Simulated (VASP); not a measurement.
# KSO3 (Pm-3m) in VASP: a series of runs

The runs below take KSO3 through single point, with r2SCAN.

Program: VASP 6.6.1. These are calculated values, not measurements. Logs are shortened: lines on timing, memory, paths and dates and some standing lists are left out, and cuts for length are marked.

## (1) The cell of the first run

Symmetry: Pm-3m, No. 221, cubic system. The conventional cell has a = 3.725 Å, b = 3.725 Å, c = 3.725 Å, α = 90.00°, β = 90.00°, γ = 90.00°. K (site symmetry m-3m) has 12 O at 2.63 Å and 8 S at 3.23 Å within 3.5 Å. S (site symmetry m-3m) has 6 O at 1.86 Å within 2.5 Å. O (site symmetry 4/mmm) has 2 S at 1.86 Å within 2.5 Å.

## (2) Single point, r2SCAN

The input, POSCAR:

```
KSO3
1.0
    3.7245355775      0.0000000000      0.0000000000
    0.0000000000      3.7245355775      0.0000000000
    0.0000000000      0.0000000000      3.7245355775
K S O
1 1 3
Direct
    0.0000000000      0.0000000000      0.0000000000
    0.5000000000      0.5000000000      0.5000000000
    0.5000000000      0.5000000000      0.0000000000
    0.0000000000      0.5000000000      0.5000000000
    0.5000000000      0.0000000000      0.5000000000
```

The input, INCAR.step1:

```
SYSTEM = KSO3
  PREC = Accurate
  ENCUT = 520
  ISMEAR = -1
  SIGMA = 0.1
  LREAL = .FALSE.
  LASPH = .TRUE.
  NELM = 80
  NBANDS = 24
  GGA = PE
  ALGO = Normal
  EDIFF = 1E-4
  LWAVE = .TRUE.
  LCHARG = .FALSE.
```

The input, INCAR.step2:

```
SYSTEM = KSO3
  PREC = Accurate
  ENCUT = 520
  EDIFF = 1E-6
  ISMEAR = -1
  SIGMA = 0.1
  LREAL = .FALSE.
  LASPH = .TRUE.
  NELM = 80
  ALGO = Normal
  ISIF = 2
  LWAVE = .FALSE.
  LCHARG = .FALSE.
  METAGGA = R2SCAN
  LMIXTAU = .TRUE.
  NBANDS = 24
  ISTART = 1
```

The input, KPOINTS:

```
Automatic mesh
0
G
  11 11 11
  0 0 0
```

Potentials or basis: VASP PAW PBE potentials, release 64 (K_sv, S, O).

On the command line:

```sh
$ cat potpaw_PBE.64/K_sv/POTCAR potpaw_PBE.64/S/POTCAR potpaw_PBE.64/O/POTCAR > POTCAR
$ cp INCAR.step1 INCAR
$ mpirun -np 1 vasp_std > vasp.out
$ cp INCAR.step2 INCAR
$ mpirun -np 1 vasp_std > vasp.out
```

OUTCAR:

```text
SYSTEM = KSO3
   PREC = Accurate
   ENCUT = 520
   EDIFF = 1E-6
   ISMEAR = -1
   LREAL = .FALSE.
   LASPH = .TRUE.
   NELM = 80
   ISIF = 2
   METAGGA = R2SCAN
   ISTART = 1

 ion  position               nearest neighbor table
   1  0.000  0.000  0.000-   3 2.63   4 2.63   5 2.63   4 2.63   5 2.63   3 2.63   4 2.63   4 2.63
                             3 2.63   5 2.63   5 2.63   3 2.63   2 3.23   2 3.23   2 3.23   2 3.23
   2  0.500  0.500  0.500-   3 1.86   4 1.86   5 1.86   3 1.86   5 1.86   4 1.86   1 3.23   1 3.23
                             1 3.23   1 3.23   1 3.23   1 3.23   1 3.23   1 3.23
   3  0.500  0.500  0.000-   2 1.86   2 1.86   1 2.63   1 2.63   1 2.63   1 2.63
   4  0.000  0.500  0.500-   2 1.86   2 1.86   1 2.63   1 2.63   1 2.63   1 2.63
   5  0.500  0.000  0.500-   2 1.86   2 1.86   1 2.63   1 2.63   1 2.63   1 2.63

  LATTYP: Found a simple cubic cell.
 ALAT       =     3.7245355775

  Lattice vectors:

 A1 = (   3.7245355775,   0.0000000000,   0.0000000000)
 A2 = (   0.0000000000,   3.7245355775,   0.0000000000)
 A3 = (   0.0000000000,   0.0000000000,   3.7245355775)

Analysis of symmetry for initial positions (statically):
=====================================================================
 Subroutine PRICEL returns:
 Original cell was already a primitive cell.

 Routine SETGRP: Setting up the symmetry group for a
 simple cubic supercell.

 Subroutine GETGRP returns: Found 48 space group operations
 (whereof 48 operations were pure point group operations)
 out of a pool of 48 trial point group operations.

The static configuration has the point symmetry O_h .

Analysis of symmetry for dynamics (positions and initial velocities):
=====================================================================
 Subroutine PRICEL returns:
 Original cell was already a primitive cell.

 Routine SETGRP: Setting up the symmetry group for a
 simple cubic supercell.

 Subroutine GETGRP returns: Found 48 space group operations
 (whereof 48 operations were pure point group operations)
 out of a pool of 48 trial point group operations.

The dynamic configuration has the point symmetry O_h .

 Subroutine INISYM returns: Found 48 space group operations
 (whereof 48 operations are pure point group operations),
 and found     1 'primitive' translations

----------------------------------------------------------------------------------------

                                     Primitive cell

  volume of cell :      51.6674

  direct lattice vectors                    reciprocal lattice vectors
     3.724535578  0.000000000  0.000000000     0.268489850  0.000000000  0.000000000
     0.000000000  3.724535578  0.000000000     0.000000000  0.268489850  0.000000000
     0.000000000  0.000000000  3.724535578     0.000000000  0.000000000  0.268489850

  length of vectors
     3.724535578  3.724535578  3.724535578     0.268489850  0.268489850  0.268489850

  position of ions in fractional coordinates (direct lattice)
     0.000000000  0.000000000  0.000000000
     0.500000000  0.500000000  0.500000000
     0.500000000  0.500000000  0.000000000
     0.000000000  0.500000000  0.500000000
     0.500000000  0.000000000  0.500000000

  ion indices of the primitive-cell ions
   primitive index   ion index
                 1           1
                 2           2
                 3           3
                 4           4
                 5           5

----------------------------------------------------------------------------------------

 KPOINTS: Automatic mesh

Automatic generation of k-mesh.
 Grid dimensions read from file:
 generate k-points for:   11   11   11

 Generating k-lattice:

  Cartesian coordinates                     Fractional coordinates (reciprocal lattice)
     0.024408168  0.000000000  0.000000000     0.090909091  0.000000000  0.000000000
     0.000000000  0.024408168  0.000000000     0.000000000  0.090909091  0.000000000
     0.000000000  0.000000000  0.024408168     0.000000000  0.000000000  0.090909091

  Length of vectors
     0.024408168  0.024408168  0.024408168

  Shift w.r.t. Gamma in fractional coordinates (k-lattice)
     0.000000000  0.000000000  0.000000000

 Subroutine IBZKPT returns following result:
 ===========================================

 Found     56 irreducible k-points:

 Following reciprocal coordinates:
            Coordinates               Weight
  0.000000  0.000000  0.000000      1.000000
  0.090909  0.000000  0.000000      6.000000
  0.181818  0.000000  0.000000      6.000000
  0.272727  0.000000  0.000000      6.000000
  0.363636  0.000000  0.000000      6.000000
  0.454545  0.000000  0.000000      6.000000
[... 16 lines left out ...]
  0.181818  0.090909  0.090909     24.000000
  0.272727  0.090909  0.090909     24.000000
 [... further k-points ...]
   k-points           NKPTS =     56   k-points in BZ     NKDIM =     56   number of bands    NBANDS=     24
   number of dos      NEDOS =    301   number of ions     NIONS =      5
   total plane-waves  NPLWV =  21952
   dimension x,y,z NGX =    28 NGY =   28 NGZ =   28
   dimension x,y,z NGXF=    56 NGYF=   56 NGZF=   56
   ions per type =               1   1   3
   NGX,Y,Z   is equivalent  to a cutoff of  12.50, 12.50, 12.50 a.u.
   NGXF,Y,Z  is equivalent  to a cutoff of  25.00, 25.00, 25.00 a.u.
 SYSTEM =  KSO3
   PREC   = accura    normal or accurate (medium, high low for compatibility)
   ISTART =      1    job   : 0-new  1-cont  2-samecut
   ICHARG =      0    charge: 1-file 2-atom 10-const
   ISPIN  =      1    spin polarized calculation?
   LNONCOLLINEAR =      F non collinear calculations
   LSORBIT =      F    spin-orbit coupling
   LASPH  =      T    aspherical Exc in radial PAW
   ENCUT  =  520.0 eV  38.22 Ry    6.18 a.u.   6.93  6.93  6.93*2*pi/ulx,y,z
   NELM   =     80;   NELMIN=  2; NELMDL=  0     # of ELM steps
   EDIFF  = 0.1E-05   stopping-criterion for ELM
   LREAL  =      F    real-space projection
   EDIFFG = 0.1E-04   stopping-criterion for IOM
   NSW    =      0    number of steps for IOM
   IBRION =     -1    ionic relax: 0-MD 1-quasi-New 2-CG
   NFREE  =      0    steps in history (QN), initial steepest desc. (CG)
   ISIF   =      2    stress and relaxation
   ISYM   =      2    0-nonsym 1-usesym 2-fastsym
   POTIM  = 0.5000    time-step for ionic-motion
   TEBEG  =    0.0;   TEEND  =   0.0 temperature during run
   PSTRESS=    0.0 pullay stress
   NELECT =      33.0000    total number of electrons
   NUPDOWN=      -1.0000    fix difference up-down
   EMIN   =  10.00;   EMAX   =-10.00  energy-range for DOS
   EFERMI =   0.00;   METHOD = LEGACY
   ISMEAR =    -1;   SIGMA  =   0.10  broadening in eV -4-tet -1-fermi 0-gaus
   EFERMI_NEDOS =   21; number of points for ismear=-14 and -15
   IALGO  =     38    algorithm
   IMIX   =      4    mixing-type and parameters
     AMIX     =   0.40;   BMIX     =  1.00
     AMIX_MAG =   1.60;   BMIX_MAG =  1.00
  volume/ion in A,a.u.               =      10.33        69.73
  Fermi-wavevector in a.u.,A,eV,Ry     =   1.409854  2.664237 27.044126  1.987687
  Thomas-Fermi vector in A             =   2.531867
   LORBIT       =      0    0 simple, 1 ext, 2 COOP (PROOUT), +10 PAW based schemes
   METAGGA = R2SCAN    functional components
   LHFCALC =     F    Hartree Fock is set to
   AEXX    =    0.0000 exact exchange contribution
   IVDW    =     0    specifies the selected vdW correction
   LEPSILON=     F    determine dielectric tensor
   LRPA    =     F    only Hartree local field effects (RPA)
 non-spin polarized calculation
  energy-cutoff  :      520.00
  volume of cell :       51.67
 maximum number of plane-waves:      1415
 NGX is ok and might be reduce to    28
   NGX = 13   NGY = 13   NGZ = 13

 number of electron      32.9999983 magnetization

 Free energy of the ion-electron system (eV)
  ---------------------------------------------------
  ext. energy  EPLUGINS =         0.00000000
  ---------------------------------------------------
  free energy    TOTEN  =       -34.77826249 eV

  energy without entropy =      -34.73728055  energy(sigma->0) =      -34.75777152

 E-fermi :   3.5043     XC(G=0): -12.1712

 val. band max:        3.4903319291   @ k =   0.4545   0.0909   0.0000
 cond. band min:       3.5322934618   @ k =   0.4545   0.0909   0.0909
 fundamental gap:      0.0419615327
 Fermi energy:         3.5042500957

 k-point     1 :       0.0000    0.0000    0.0000
  band No.  band energies     occupation
      1     -24.3870      2.00000
      2     -18.7886      2.00000
      3     -14.4373      2.00000
      4     -14.4373      2.00000
      5      -7.5153      2.00000
      6      -7.5153      2.00000
[... 16 lines left out ...]
     23      13.3668      0.00000
     24      13.3668      0.00000

 k-point     2 :       0.0909    0.0000    0.0000
  band No.  band energies     occupation
      1     -24.3793      2.00000
      2     -18.7552      2.00000
      3     -14.5359      2.00000
      4     -14.4344      2.00000
      5      -7.4858      2.00000
      6      -7.4858      2.00000
[... 16 lines left out ...]
     23      13.3427      0.00000
     24      13.7141      0.00000

 k-point     3 :       0.1818    0.0000    0.0000
  band No.  band energies     occupation
      1     -24.3587      2.00000
      2     -18.6594      2.00000
      3     -14.7994      2.00000
      4     -14.4263      2.00000
      5      -7.4028      2.00000
      6      -7.4028      2.00000
[... 16 lines left out ...]
     23      13.5596      0.00000
     24      14.3766      0.00000
[... 514 lines left out ...]
 k-point    23 :       0.1818    0.0909    0.0909
  band No.  band energies     occupation
      1     -24.3455      2.00000
      2     -18.5812      2.00000
      3     -14.8260      2.00000
      4     -14.5648      2.00000
      5      -7.7000      2.00000
      6      -7.3355      2.00000
[... 16 lines left out ...]
     23      14.0634      0.00000
     24      14.5215      0.00000

 k-point    24 :       0.2727    0.0909    0.0909
  band No.  band energies     occupation
      1     -24.3200      2.00000
      2     -18.4276      2.00000
      3     -15.1636      2.00000
      4     -14.5506      2.00000
      5      -8.1203      2.00000
      6      -7.2536      2.00000
[... 16 lines left out ...]
     23      14.4413      0.00000
     24      15.1617      0.00000

 [... further k-points ...]

------------------------ aborting loop because EDIFF is reached ----------------------------------------

  FORCE on cell =-STRESS in cart. coord.  units (eV):
  Direction    XX          YY          ZZ          XY          YZ          ZX
  --------------------------------------------------------------------------------------
  -------------------------------------------------------------------------------------
  Total        0.0161161      0.0161161      0.0161161     -0.0000000     -0.0000000      0.0000000
  in kB        0.4997502      0.4997502      0.4997502     -0.0000000     -0.0000000      0.0000000
  external PRESSURE =       0.4997502 kB  Pullay stress =       0.0000000 kB

 VOLUME and BASIS-vectors are now :
 -----------------------------------------------------------------------------
  energy-cutoff  :      520.00
  volume of cell :       51.67
      direct lattice vectors                 reciprocal lattice vectors
     3.724535578  0.000000000  0.000000000     0.268489850  0.000000000  0.000000000
     0.000000000  3.724535578  0.000000000     0.000000000  0.268489850  0.000000000
     0.000000000  0.000000000  3.724535578     0.000000000  0.000000000  0.268489850

 POSITION                                       TOTAL-FORCE (eV/Angst)
 -----------------------------------------------------------------------------------
      0.00000      0.00000      0.00000         0.000000      0.000000      0.000000
      1.86227      1.86227      1.86227         0.000000      0.000000      0.000000
      1.86227      1.86227      0.00000         0.000000      0.000000      0.000000
      0.00000      1.86227      1.86227         0.000000      0.000000      0.000000
      1.86227      0.00000      1.86227         0.000000      0.000000      0.000000
 -----------------------------------------------------------------------------------
    total drift:                                0.000000      0.000000      0.000000

  FREE ENERGIE OF THE ION-ELECTRON SYSTEM (eV)
  ---------------------------------------------------
  free  energy   TOTEN  =       -34.7782624904 eV

  energy  without entropy=      -34.7372805524  energy(sigma->0) =      -34.75777152
```

Wall time 90 s (1 thread of Intel Xeon 6975P-C (Granite Rapids), shared host); peak memory 0.2 GiB.

What came out:

```yaml
Free_energy: -34.7783 eV
Pressure: 0.0 GPa
```

Levels at points of the mesh, in eV from the Fermi level:
| k point | band 15 | band 16 | band 17 | band 18 | band 19 | band 20 |
| --- | --- | --- | --- | --- | --- | --- |
| (0.00, 0.00, 0.00) | -0.93 | -0.93 | -0.93 | 9.29 | 9.29 | 9.77 |

Caveat: the PAW data sets were made with another functional, which shifts forces and pressure a little; an odd number of electrons without spin polarisation forces a metal; a magnetic or distorted state may lie lower.

(Part 1 of 2 ends here.)
